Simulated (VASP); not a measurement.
Consider the following.

```xyz
2
Lattice="0.0000 2.0224 2.0224 2.0224 0.0000 2.0224 2.0224 2.0224 0.0000" Properties=species:S:1:pos:R:3 pbc="T T T"
Al     2.0224     2.0224     2.0224
N      0.0000     0.0000     0.0000
```

Calculation: PBEsol GGA, VASP's PBE PAW potentials (set 64) (plane waves; VASP). Settings: 520 eV cut-off, 14×14×14 Γ-centred mesh, Gaussian smearing of 0.010 eV, potentials Al N.

Problem. Give the direction-averaged independent-particle dielectric function (no local fields, no excitons; a broadening of 0.1 eV leaves a tail below the gap, and fine structure carries the noise of the k-mesh).

Solution. 
```csv
ħω (eV),ε₁,ε₂
0.00,5.33,0.00
0.40,5.34,0.00
0.80,5.36,0.01
1.30,5.41,0.01
1.70,5.47,0.02
2.10,5.55,0.02
2.60,5.68,0.03
3.00,5.81,0.04
3.50,6.03,0.05
3.90,6.24,0.06
4.30,6.50,0.07
4.80,6.93,0.10
5.20,7.41,0.14
5.70,8.20,0.34
6.10,8.89,0.90
6.50,10.05,1.08
7.00,12.46,2.51
7.40,13.66,4.94
7.80,13.07,8.96
8.30,12.91,13.60
8.70,6.80,17.20
9.20,0.28,17.27
9.60,-5.97,9.20
10.00,-1.68,5.52
10.50,1.64,5.71
10.90,-0.18,7.75
11.40,-0.14,3.88
11.80,1.22,7.04
12.20,-0.47,7.74
12.70,-1.64,6.96
13.10,-3.52,5.93
13.60,-3.16,4.11
```
ε₂ peaks at 7.9 eV (height 11.5), 8.8 eV (height 17.9), 9.2 eV (height 17.3), 10.9 eV (height 7.7), 12.3 eV (height 7.8); ε₁(0) averages 5.33, so the electronic refractive index below the gap tends to √5.33 = 2.31.

The structure comes from a computed database's AlN entry (Fm-3m); how it stands against other phases isn't given here. It was relaxed first.
